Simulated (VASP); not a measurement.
Level of theory: PBEsol GGA, VASP's PBE PAW potentials (set 64) (plane waves; VASP).

VASP input:

File KPOINTS:
```
k-points along high-symmetry lines
10
Line-mode
Reciprocal
  0.000000   0.000000   0.000000 ! GAMMA
  0.000000   0.000000   0.500000 ! X

  0.000000   0.000000   0.500000 ! X
  0.250000   0.250000   0.250000 ! P

  0.250000   0.250000   0.250000 ! P
  0.000000   0.500000  -0.000000 ! N

  0.000000   0.500000  -0.000000 ! N
  0.000000   0.000000   0.000000 ! GAMMA

  0.000000   0.000000   0.000000 ! GAMMA
  0.500000   0.500000  -0.500000 ! M

  0.500000   0.500000  -0.500000 ! M
  0.328183   0.671817  -0.328183 ! S

 -0.328183   0.328183   0.328183 ! S_0
  0.000000   0.000000   0.000000 ! GAMMA

  0.000000   0.000000   0.500000 ! X
 -0.156365   0.156365   0.500000 ! R

  0.500000   0.500000  -0.156365 ! G
  0.500000   0.500000  -0.500000 ! M
```

**INCAR**
```
ALGO  =  Normal
EDIFF  =  1E-7
ENCUT  =  400
GGA  =  PS
ICHARG  =  11
ISMEAR  =  0
LASPH  =  T
LCHARG  =  F
LMAXMIX  =  4
LORBIT  =  11
LREAL  =  F
LWAVE  =  F
NELM  =  100
PREC  =  Accurate
SIGMA  =  0.05
SYSTEM  =  AgGaS2
```

File POSCAR:
```
AgGaS2
1
   -2.8242518679     2.8242518679     5.2364005117
    2.8242518679    -2.8242518679     5.2364005117
    2.8242518679     2.8242518679    -5.2364005117
Ga Ag S
2 2 4
Direct
  0.5000000000   0.5000000000   0.0000000000
  0.2500000000   0.7500000000   0.5000000000
  0.0000000000   0.0000000000   0.0000000000
  0.7500000000   0.2500000000   0.5000000000
  0.8750000000   0.8430660491   0.4680660491
  0.1569339509   0.6250000000   0.0319339509
  0.3750000000   0.4069339509   0.5319339509
  0.5930660491   0.1250000000   0.9680660491
```

POTCAR, in this order: Ga_d Ag S (PBE.64 set). Program: vasp_std. Read from the step before: CHGCAR.

Output

File OSZICAR:
```
       N       E                     dE             d eps       ncg     rms          rms(c)
DAV:   1     0.617481323474E+03    0.61748E+03   -0.28329E+04  8608   0.180E+03
DAV:   2     0.524854047280E+02   -0.56500E+03   -0.54713E+03  8717   0.524E+02
DAV:   3    -0.296503595669E+02   -0.82136E+02   -0.80708E+02  8964   0.150E+02
DAV:   4    -0.342671177466E+02   -0.46168E+01   -0.45909E+01  9737   0.396E+01
DAV:   5    -0.344099613952E+02   -0.14284E+00   -0.14259E+00 10304   0.632E+00
DAV:   6    -0.344188367676E+02   -0.88754E-02   -0.88740E-02 11481   0.137E+00
DAV:   7    -0.344189081535E+02   -0.71386E-04   -0.71380E-04 10325   0.140E-01
DAV:   8    -0.344189099689E+02   -0.18154E-05   -0.18154E-05 10899   0.214E-02
DAV:   9    -0.344189099937E+02   -0.24775E-07   -0.24794E-07  7748   0.250E-03
   1 F= -.34418910E+02 E0= -.34418910E+02  d E =-.443183E-13
```

OUTCAR:
```
 val. band max:        4.2790195112   @ k =   0.0000   0.0000   0.0000

 cond. band min:       5.2398098316   @ k =   0.0000   0.0000   0.0000



 k-point     1 :       0.0000    0.0000    0.0000
  band No.  band energies     occupation
      1     -10.7491      2.00000
      2     -10.7491      2.00000
      3     -10.7473      2.00000
      4     -10.5434      2.00000
      5     -10.5256      2.00000
      6     -10.5256      2.00000
      7     -10.4585      2.00000
      8     -10.4489      2.00000
      9     -10.4424      2.00000
     10     -10.4268      2.00000
     11      -9.7368      2.00000
     12      -7.9402      2.00000
     13      -7.9402      2.00000
     14      -7.8942      2.00000
     15      -3.3558      2.00000
     16      -1.2001      2.00000
     17      -0.6070      2.00000
     18      -0.5534      2.00000
     19      -0.1800      2.00000
     20      -0.1800      2.00000
     21      -0.0313      2.00000
     22       0.1537      2.00000
     23       0.1537      2.00000
     24       0.3703      2.00000
     25       0.7649      2.00000
     26       0.7649      2.00000
     27       1.0618      2.00000
     28       1.2152      2.00000
     29       1.5655      2.00000
     30       1.8712      2.00000
     31       2.3136      2.00000
     32       2.3136      2.00000
     33       2.4333      2.00000
     34       4.0183      2.00000
     35       4.0183      2.00000
     36       4.2790      2.00000
     37       5.2398      0.00000
     38       6.8783      0.00000
     39       7.6734      0.00000
     40       8.9763      0.00000
     41       9.0969      0.00000
     42       9.1029      0.00000
     43       9.7001      0.00000

 k-point     2 :       0.0000    0.0000    0.0556
  band No.  band energies     occupation
      1     -10.7496      2.00000
      2     -10.7493      2.00000
      3     -10.7463      2.00000
      4     -10.5433      2.00000
      5     -10.5292      2.00000
      6     -10.5257      2.00000
...
```

The density is held fixed in this step, so its total energy and stress have no physical meaning.

The compound is AgGaS2 in the chalcopyrite structure. It was relaxed first.
